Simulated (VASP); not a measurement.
A VASP 6.6.1 single-point calculation on LaP

INCAR

```
IBRION = -1
LREAL = .FALSE.
PREC = Accurate
LASPH = .TRUE.
ISIF = 2
NELM = 88
SIGMA = 0.02
LCHARG = .FALSE.
LWAVE = .FALSE.
NELECT = 10
GGA = PE
EDIFF = 1E-7
ISMEAR = -1
NSW = 0
NBANDS = 15
ENCUT = 520
```

KPOINTS

```
KPOINTS created by Atomic Simulation Environment
0
Gamma
6 6 6
0 0 0
```

POSCAR

```
La P
 1.0000000000000000
     0.0000000000000000    3.3164089844000002    3.3164089844000002
     3.3495730741999998    0.0000000000000000    3.3164089844000002
     3.3495730741999998    3.3164089844000002    0.0000000000000000
 La  P
   1   1
Cartesian
  0.0000000000000000  0.0000000000000000  0.0000000000000000
  1.6747865371000004  1.6582044922000005  1.6582044922000005
```

The recommended PBE PAW datasets give the neutral cell 16 valence electrons.

Command

```
mpirun -np 1 vasp_std
```

Question: Predict the outcome of this run.

Answer: It converged. Results: pressure -103.6 GPa.

OSZICAR

```
N       E                     dE             d eps       ncg     rms          rms(c)
DAV:   1     0.876135815957E+02    0.87614E+02   -0.33257E+03   900   0.675E+02
DAV:   2    -0.129401331700E+02   -0.10055E+03   -0.93930E+02  1174   0.127E+02
DAV:   3    -0.229216883118E+02   -0.99816E+01   -0.99537E+01  1226   0.726E+01
DAV:   4    -0.233778952000E+02   -0.45621E+00   -0.45602E+00  1753   0.114E+01
DAV:   5    -0.233955691882E+02   -0.17674E-01   -0.17673E-01  1187   0.207E+00    0.945E+00
DAV:   6    -0.245355814308E+02   -0.11400E+01   -0.56053E+00  1173   0.823E+00    0.382E+00
DAV:   7    -0.223531000508E+02    0.21825E+01   -0.41793E+00  1434   0.875E+00    0.323E+00
DAV:   8    -0.223598863587E+02   -0.67863E-02   -0.16510E-01  1592   0.192E+00    0.293E+00
DAV:   9    -0.223879692718E+02   -0.28083E-01   -0.89956E-02  1483   0.183E+00    0.804E-01
DAV:  10    -0.223881589727E+02   -0.18970E-03   -0.42603E-03  1364   0.465E-01    0.715E-01
DAV:  11    -0.223877813071E+02    0.37767E-03   -0.95484E-04  1517   0.171E-01    0.463E-01
DAV:  12    -0.223885896521E+02   -0.80835E-03   -0.70561E-04  1406   0.158E-01    0.890E-02
DAV:  13    -0.223887920178E+02   -0.20237E-03   -0.13954E-04  1442   0.664E-02    0.454E-02
DAV:  14    -0.223887913723E+02    0.64550E-06   -0.71627E-06  1380   0.185E-02    0.313E-02
DAV:  15    -0.223887893033E+02    0.20690E-05   -0.39094E-06  1532   0.109E-02    0.139E-03
DAV:  16    -0.223887893692E+02   -0.65900E-07   -0.14855E-07  1475   0.240E-03
   1 F= -.22388789E+02 E0= -.22388789E+02  d E =-.155093E-11
```

These settings aren't sound, so the numbers aren't properties of the crystal.

The fault: wrong number of electrons.

On sound settings PBE gives a gap of 1.53 eV on its mesh and a pressure of -0.7 GPa for the intended cell.

Run time: the VASP run behind this (2 atoms in its input) took 40 s on one MPI rank of Intel Xeon Platinum 8488C. The host was shared with other jobs, which can slow a run.
